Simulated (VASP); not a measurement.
# LiIF (Fmm2) in VASP: single point with PBEsol

Aim: the single point of LiIF with PBEsol.

Program: VASP 6.6.1. These are calculated values, not measurements. Logs are shortened: lines on timing, memory, paths and dates and some standing lists are left out, and cuts for length are marked.

### 1 The cell of the first run

Symmetry: Fmm2, No. 42, orthorhombic system. Conventional cell: a = 5.331 Å, b = 18.768 Å, c = 5.331 Å, α = 90.00°, β = 90.00°, γ = 90.00°. Li (site symmetry m) has 1 F at 1.75 Å within 2.3 Å. I (site symmetry m) has 1 F at 2.55 Å and 1 I at 2.72 Å and 4 Li at 3.53 to 3.59 Å within 3.6 Å. F (site symmetry m) has 1 Li at 1.75 Å within 2.3 Å.

### 2 Single point, PBEsol (atoms displaced along a vibrational mode)

INCAR

```
SYSTEM = LiIF
PREC     = Accurate       ! precision mode
ENCUT    = 520            ! plane-wave cutoff, eV
EDIFF    = 1E-6           ! SCF threshold, eV
ISMEAR   = 1              ! smearing method
SIGMA    = 0.2            ! smearing width, eV
LREAL    = .FALSE.        ! projectors in reciprocal space
LASPH    = .TRUE.         ! aspherical terms in the spheres
NELM     = 80             ! most SCF steps
ALGO     = Normal         ! electronic algorithm
ISIF     = 2              ! what is computed and relaxed
LWAVE    = .FALSE.        ! write WAVECAR
LCHARG   = .FALSE.        ! write CHGCAR
GGA      = PS             ! functional
NBANDS   = 26             ! bands
KPAR     = 4
```

KPOINTS

```
regular mesh
0
G
  16 16 16
  0 0 0
```

POSCAR

```
LiIF
1.0
   -1.8848548393      1.8848548393      9.3838544563
    1.8848548393     -1.8848548393      9.3838544563
    1.8848548393      1.8848548393     -9.3838544563
Li I F
2 2 2
Direct
    0.6907051476      0.7057112217      0.0000000000
    0.2942887783      0.3092948524      0.0000000000
    0.0723501980      0.0723942651      0.0000000000
    0.9276057349      0.9276498020      0.0000000000
    0.7944750253      0.7886990413      0.0000000000
    0.2113009587      0.2055249747      0.0000000000
```

Potentials or basis: VASP PAW PBE potentials, release 64 (Li_sv, I, F).

Launch:

```
cat potpaw_PBE.64/Li_sv/POTCAR potpaw_PBE.64/I/POTCAR potpaw_PBE.64/F/POTCAR > POTCAR
mpirun -np 4 vasp_std > vasp.out
```

OUTCAR:

```text
SYSTEM = LiIF
   PREC = Accurate
   ENCUT = 520
   EDIFF = 1E-6
   ISMEAR = 1
   LREAL = .FALSE.
   LASPH = .TRUE.
   NELM = 80
   ISIF = 2
   GGA = PS

 ion  position               nearest neighbor table
   1  0.691  0.706  0.000-   5 1.75
   2  0.294  0.309  0.000-   6 1.75
   3  0.072  0.072  0.000-   6 2.55   4 2.72
   4  0.928  0.928  0.000-   5 2.55   3 2.72
   5  0.794  0.789  0.000-   1 1.75   4 2.55
   6  0.211  0.206  0.000-   2 1.75   3 2.55

  LATTYP: Found a body centered tetragonal cell.
 ALAT       =     3.7697096786
 C/A-ratio  =     4.9785555156

  Lattice vectors:

 A1 = (  -1.8848548393,   1.8848548393,   9.3838544563)
 A2 = (   1.8848548393,  -1.8848548393,   9.3838544563)
 A3 = (   1.8848548393,   1.8848548393,  -9.3838544563)

Analysis of symmetry for initial positions (statically):
=====================================================================
 Subroutine PRICEL returns:
 Original cell was already a primitive cell.

 Routine SETGRP: Setting up the symmetry group for a
 body centered tetragonal supercell.

 Subroutine GETGRP returns: Found  4 space group operations
 (whereof  4 operations were pure point group operations)
 out of a pool of 16 trial point group operations.

The static configuration has the point symmetry C_2v.

Analysis of symmetry for dynamics (positions and initial velocities):
=====================================================================
 Subroutine PRICEL returns:
 Original cell was already a primitive cell.

 Routine SETGRP: Setting up the symmetry group for a
 body centered tetragonal supercell.

 Subroutine GETGRP returns: Found  4 space group operations
 (whereof  4 operations were pure point group operations)
 out of a pool of 16 trial point group operations.

The dynamic configuration has the point symmetry C_2v.

 Subroutine INISYM returns: Found  4 space group operations
 (whereof  4 operations are pure point group operations),
 and found     1 'primitive' translations

----------------------------------------------------------------------------------------

                                     Primitive cell

  volume of cell :     133.3512

  direct lattice vectors                    reciprocal lattice vectors
    -1.884854839  1.884854839  9.383854456     0.000000000  0.265272418  0.053283009
     1.884854839 -1.884854839  9.383854456     0.265272418  0.000000000  0.053283009
     1.884854839  1.884854839 -9.383854456     0.265272418  0.265272418  0.000000000

  length of vectors
     9.755105329  9.755105329  9.755105329     0.270570757  0.270570757  0.375151851

  position of ions in fractional coordinates (direct lattice)
     0.690705148  0.705711222  0.000000000
     0.294288778  0.309294852  0.000000000
     0.072350198  0.072394265  0.000000000
     0.927605735  0.927649802  0.000000000
     0.794475025  0.788699041  0.000000000
     0.211300959  0.205524975  0.000000000

  ion indices of the primitive-cell ions
   primitive index   ion index
                 1           1
                 2           2
                 3           3
                 4           4
                 5           5
                 6           6

----------------------------------------------------------------------------------------

 KPOINTS: regular mesh

Automatic generation of k-mesh.
 Grid dimensions read from file:
 generate k-points for:   16   16   16

 Generating k-lattice:

  Cartesian coordinates                     Fractional coordinates (reciprocal lattice)
     0.000000000  0.016579526  0.003330188     0.062500000  0.000000000 -0.000000000
     0.016579526  0.000000000  0.003330188     0.000000000  0.062500000 -0.000000000
     0.016579526  0.016579526  0.000000000     0.000000000  0.000000000  0.062500000

  Length of vectors
     0.016910672  0.016910672  0.023446991

  Shift w.r.t. Gamma in fractional coordinates (k-lattice)
     0.000000000  0.000000000  0.000000000

 Subroutine IBZKPT returns following result:
 ===========================================

 Found    621 irreducible k-points:

 Following reciprocal coordinates:
            Coordinates               Weight
  0.000000  0.000000  0.000000      1.000000
  0.062500  0.000000  0.000000      8.000000
  0.125000  0.000000  0.000000      8.000000
  0.187500 -0.000000  0.000000      8.000000
  0.250000  0.000000  0.000000      8.000000
  0.312500  0.000000  0.000000      8.000000
[... 16 lines left out ...]
  0.000000  0.500000 -0.062500      8.000000
  0.500000  0.062500 -0.000000      8.000000
 [... further k-points ...]
   k-points           NKPTS =    621   k-points in BZ     NKDIM =    621   number of bands    NBANDS=     26
   number of dos      NEDOS =    301   number of ions     NIONS =      6
   total plane-waves  NPLWV = 512000
   dimension x,y,z NGX =    80 NGY =   80 NGZ =   80
   dimension x,y,z NGXF=   160 NGYF=  160 NGZF=  160
   ions per type =               2   2   2
   NGX,Y,Z   is equivalent  to a cutoff of  13.63, 13.63, 13.63 a.u.
   NGXF,Y,Z  is equivalent  to a cutoff of  27.27, 27.27, 27.27 a.u.
 SYSTEM =  LiIF
   PREC   = accura    normal or accurate (medium, high low for compatibility)
   ISTART =      0    job   : 0-new  1-cont  2-samecut
   ICHARG =      2    charge: 1-file 2-atom 10-const
   ISPIN  =      1    spin polarized calculation?
   LNONCOLLINEAR =      F non collinear calculations
   LSORBIT =      F    spin-orbit coupling
   LASPH  =      T    aspherical Exc in radial PAW
   ENCUT  =  520.0 eV  38.22 Ry    6.18 a.u.  18.14 18.14 18.14*2*pi/ulx,y,z
   NELM   =     80;   NELMIN=  2; NELMDL= -5     # of ELM steps
   EDIFF  = 0.1E-05   stopping-criterion for ELM
   LREAL  =      F    real-space projection
   EDIFFG = 0.1E-04   stopping-criterion for IOM
   NSW    =      0    number of steps for IOM
   IBRION =     -1    ionic relax: 0-MD 1-quasi-New 2-CG
   NFREE  =      0    steps in history (QN), initial steepest desc. (CG)
   ISIF   =      2    stress and relaxation
   ISYM   =      2    0-nonsym 1-usesym 2-fastsym
   POTIM  = 0.5000    time-step for ionic-motion
   TEBEG  =    0.0;   TEEND  =   0.0 temperature during run
   PSTRESS=    0.0 pullay stress
   NELECT =      34.0000    total number of electrons
   NUPDOWN=      -1.0000    fix difference up-down
   EMIN   =  10.00;   EMAX   =-10.00  energy-range for DOS
   EFERMI =   0.00;   METHOD = LEGACY
   ISMEAR =     1;   SIGMA  =   0.20  broadening in eV -4-tet -1-fermi 0-gaus
   EFERMI_NEDOS =   21; number of points for ismear=-14 and -15
   IALGO  =     38    algorithm
   IMIX   =      4    mixing-type and parameters
     AMIX     =   0.40;   BMIX     =  1.00
     AMIX_MAG =   1.60;   BMIX_MAG =  1.00
  volume/ion in A,a.u.               =      22.23       149.98
  Fermi-wavevector in a.u.,A,eV,Ry     =   1.038091  1.961708 14.662087  1.077633
  Thomas-Fermi vector in A             =   2.172559
   LORBIT       =      0    0 simple, 1 ext, 2 COOP (PROOUT), +10 PAW based schemes
   GGA     = PS    functional components
   LHFCALC =     F    Hartree Fock is set to
   AEXX    =    0.0000 exact exchange contribution
   IVDW    =     0    specifies the selected vdW correction
   LEPSILON=     F    determine dielectric tensor
   LRPA    =     F    only Hartree local field effects (RPA)
 non-spin polarized calculation
 Methfessel and Paxton  Order N= 1 SIGMA  =   0.20
  energy-cutoff  :      520.00
  volume of cell :      133.35
 maximum number of plane-waves:      3622
 NGX is ok and might be reduce to    80
   NGX = 37   NGY = 37   NGZ = 37

 number of electron      33.9999995 magnetization

 Free energy of the ion-electron system (eV)
  ---------------------------------------------------
  ext. energy  EPLUGINS =         0.00000000
  ---------------------------------------------------
  free energy    TOTEN  =       -20.59082838 eV

  energy without entropy =      -20.59468506  energy(sigma->0) =      -20.59211394

 E-fermi :   2.8893     XC(G=0):  -8.1794

 val. band max:        2.8125168223   @ k =  -0.2500   0.2500   0.2500
 cond. band min:       2.9000880842   @ k =   0.5000   0.5000   0.5000
 fundamental gap:      0.0875712619
 Fermi energy:         2.8893367330

 k-point     1 :       0.0000    0.0000    0.0000
  band No.  band energies     occupation
      1     -43.0035      2.00000
      2     -42.9971      2.00000
      3     -20.1525      2.00000
      4     -19.9442      2.00000
      5     -11.5847      2.00000
      6      -9.6656      2.00000
[... 18 lines left out ...]
     25      11.1729      0.00000
     26      11.1763      0.00000

 k-point     2 :       0.0625    0.0000    0.0000
  band No.  band energies     occupation
      1     -43.0034      2.00000
      2     -42.9972      2.00000
      3     -20.1500      2.00000
      4     -19.9455      2.00000
      5     -11.5707      2.00000
      6      -9.6508      2.00000
[... 18 lines left out ...]
     25      11.1924      0.00000
     26      11.3632      0.00000

 k-point     3 :       0.1250    0.0000    0.0000
  band No.  band energies     occupation
      1     -43.0032      2.00000
      2     -42.9973      2.00000
      3     -20.1425      2.00000
      4     -19.9498      2.00000
      5     -11.5302      2.00000
      6      -9.6081      2.00000
[... 18 lines left out ...]
     25      11.2370      0.00000
     26      11.2574      0.00000

 k-point     4 :       0.1875   -0.0000    0.0000
  band No.  band energies     occupation
      1     -43.0029      2.00000
      2     -42.9976      2.00000
      3     -20.1304      2.00000
      4     -19.9569      2.00000
      5     -11.4681      2.00000
      6      -9.5423      2.00000
[... 18 lines left out ...]
     25      11.0290      0.00000
     26      11.3165      0.00000

 k-point     5 :       0.2500    0.0000    0.0000
  band No.  band energies     occupation
      1     -43.0024      2.00000
      2     -42.9979      2.00000
      3     -20.1145      2.00000
      4     -19.9668      2.00000
      5     -11.3923      2.00000
      6      -9.4617      2.00000
[... 18 lines left out ...]
     25      10.9213      0.00000
     26      11.3686      0.00000

 k-point     6 :       0.3125    0.0000    0.0000
  band No.  band energies     occupation
      1     -43.0018      2.00000
      2     -42.9983      2.00000
      3     -20.0956      2.00000
      4     -19.9797      2.00000
      5     -11.3134      2.00000
      6      -9.3773      2.00000
[... 427 lines left out ...]
 k-point    21 :       0.0000    0.4375   -0.0625
  band No.  band energies     occupation
      1     -43.0012      2.00000
      2     -42.9988      2.00000
      3     -20.0737      2.00000
      4     -19.9952      2.00000
      5     -11.2305      2.00000
      6      -9.2885      2.00000
[... 18 lines left out ...]
     25      10.7681      0.00000
     26      11.3010      0.00000

 k-point    22 :       0.4375    0.0625    0.0000
  band No.  band energies     occupation
      1     -43.0005      2.00000
      2     -42.9993      2.00000
      3     -20.0527      2.00000
      4     -20.0127      2.00000
      5     -11.1828      2.00000
      6      -9.2368      2.00000
[... 18 lines left out ...]
     25      10.8496      0.00000
     26      11.1356      0.00000

 k-point    23 :       0.0000    0.5000   -0.0625
  band No.  band energies     occupation
      1     -43.0005      2.00000
      2     -42.9993      2.00000
      3     -20.0528      2.00000
      4     -20.0127      2.00000
      5     -11.1828      2.00000
      6      -9.2368      2.00000
[... 18 lines left out ...]
     25      10.8495      0.00000
     26      11.1347      0.00000

 k-point    24 :       0.5000    0.0625   -0.0000
  band No.  band energies     occupation
      1     -42.9999      2.00000
      2     -42.9999      2.00000
      3     -20.0322      2.00000
      4     -20.0321      2.00000
      5     -11.1657      2.00000
      6      -9.2182      2.00000
[... 18 lines left out ...]
     25      10.9525      0.00000
     26      11.0279      0.00000

 [... further k-points ...]

------------------------ aborting loop because EDIFF is reached ----------------------------------------

  FORCE on cell =-STRESS in cart. coord.  units (eV):
  Direction    XX          YY          ZZ          XY          YZ          ZX
  --------------------------------------------------------------------------------------
  -------------------------------------------------------------------------------------
  Total       -0.1058231     -0.1058231      0.0423438      0.0050301      0.0000000      0.0000000
  in kB       -1.2714342     -1.2714342      0.5087488      0.0604347      0.0000000      0.0000000
  external PRESSURE =      -0.6780399 kB  Pullay stress =       0.0000000 kB

 VOLUME and BASIS-vectors are now :
 -----------------------------------------------------------------------------
  energy-cutoff  :      520.00
  volume of cell :      133.35
      direct lattice vectors                 reciprocal lattice vectors
    -1.884854839  1.884854839  9.383854456     0.000000000  0.265272418  0.053283009
     1.884854839 -1.884854839  9.383854456     0.265272418  0.000000000  0.053283009
     1.884854839  1.884854839 -9.383854456     0.265272418  0.265272418  0.000000000

 POSITION                                       TOTAL-FORCE (eV/Angst)
 -----------------------------------------------------------------------------------
      0.02828     -0.02828     13.10377         0.041183     -0.041183     -0.048263
      0.02828     -0.02828      5.66394         0.041183     -0.041183      0.048263
      0.00008     -0.00008      1.35826         0.002113     -0.002113      0.011188
      0.00008     -0.00008     17.40945         0.002113     -0.002113     -0.011188
     -0.01089      0.01089     14.85628        -0.043296      0.043296      0.048533
     -0.01089      0.01089      3.91143        -0.043296      0.043296     -0.048533
 -----------------------------------------------------------------------------------
    total drift:                               -0.000032      0.000032      0.000000

  FREE ENERGIE OF THE ION-ELECTRON SYSTEM (eV)
  ---------------------------------------------------
  free  energy   TOTEN  =       -20.5908283828 eV

  energy  without entropy=      -20.5946850579  energy(sigma->0) =      -20.59211394
```

Wall time 33 min (4 MPI ranks of Intel Xeon 6975P-C (Granite Rapids), shared host); peak memory 2.3 GiB.

Results:

```yaml
Free_energy: -20.5908 eV
Largest_force: 0.078 eV/Å
Band_gap_on_the_k_mesh: 0.09 eV (least direct gap 0.47 eV)
```

Forces in eV/Å, atoms in the order of the input:
```
Li   0.041 -0.041 -0.048
Li   0.041 -0.041  0.048
I    0.002 -0.002  0.011
I    0.002 -0.002 -0.011
F   -0.043  0.043  0.049
F   -0.043  0.043 -0.049
```

Caveat: the cell differs from its parent crystal (atoms displaced along a vibrational mode); the cutoff is under 1.25 times the usual one of these potentials, so pressure, stress and relaxed cells hold a basis-set (Pulay) error; semilocal functionals underestimate gaps, and a narrow one can read as zero; the PAW data sets were made with another functional, which shifts forces and pressure a little; spin-orbit coupling is left out, which moves the levels of the heavy elements. A k mesh can miss the band edges.
